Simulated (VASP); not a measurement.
Computed with exact exchange on PBE orbitals, VASP's PBE PAW potentials (set 64) (plane waves; VASP 6.6.1).

A VASP calculation is set up with these files.

POSCAR:
```
AlN
3.1776080
  0.0000000000   0.7071067293   0.7071067293
  0.7071067293   0.0000000000   0.7071067293
  0.7071067293   0.7071067293   0.0000000000
Al N
1 1
Direct
  0.0000000000   0.0000000000   0.0000000000
  0.2500000000   0.2500000000   0.2500000000
```

### KPOINTS
```
kpoints
0
G
 4 4 4
```

**INCAR**
```
AEXX = 1.0
AGGAC = 0.0
ALDAC = 0.0
ALGO = Eigenval
EDIFF = 1E-8
ENCUT = 500
GGA = PE
ISMEAR = 0
ISYM = 3
LASPH = .TRUE.
LCHARG = .FALSE.
LHFCALC = .TRUE.
LREAL = .FALSE.
LWAVE = .FALSE.
NELM = 1
PREC = Normal
PRECFOCK = Normal
SIGMA = 0.01
SYSTEM = AlN
```

POTCAR, in this order: Al_GW N_GW_new (PBE.64 set). Program: vasp_std. Read from the step before: WAVECAR.

The resulting files:

### OSZICAR
```
       N       E                     dE             d eps       ncg     rms          rms(c)
EIG:   1    -0.256681473181E+02   -0.25668E+02    0.00000E+00     0   0.000E+00
   1 F= -.25668147E+02 E0= -.25668147E+02  d E =-.734162E-51
```

### OUTCAR
```
------------------------ aborting loop because EDIFF is reached ----------------------------------------
  volume of cell :       22.69
      direct lattice vectors                 reciprocal lattice vectors
     0.000000000  2.246908000  2.246908000    -0.222528025  0.222528025  0.222528025
     2.246908000  0.000000000  2.246908000     0.222528025 -0.222528025  0.222528025
     2.246908000  2.246908000  0.000000000     0.222528025  0.222528025 -0.222528025
  FREE ENERGIE OF THE ION-ELECTRON SYSTEM (eV)
  ---------------------------------------------------
  free  energy   TOTEN  =       -25.6681473181 eV

  energy  without entropy=      -25.6681473181  energy(sigma->0) =      -25.66814732

  exchange ACFDT corr.  =         0.00000000  see jH, gK, PRB 81, 115126
```
(Selected blocks of OUTCAR.)

The energy is the Hartree–Fock energy evaluated once on PBE orbitals; it holds no correlation energy.

The compound is AlN in the zinc blende structure, a metastable form; wurtzite is the usual one. This cell is one point of a volume scan, at 1.08 of the reference volume. The k-mesh is coarse (spacing up to 0.61 per Å, 2π included), so the numbers may not be converged in it.
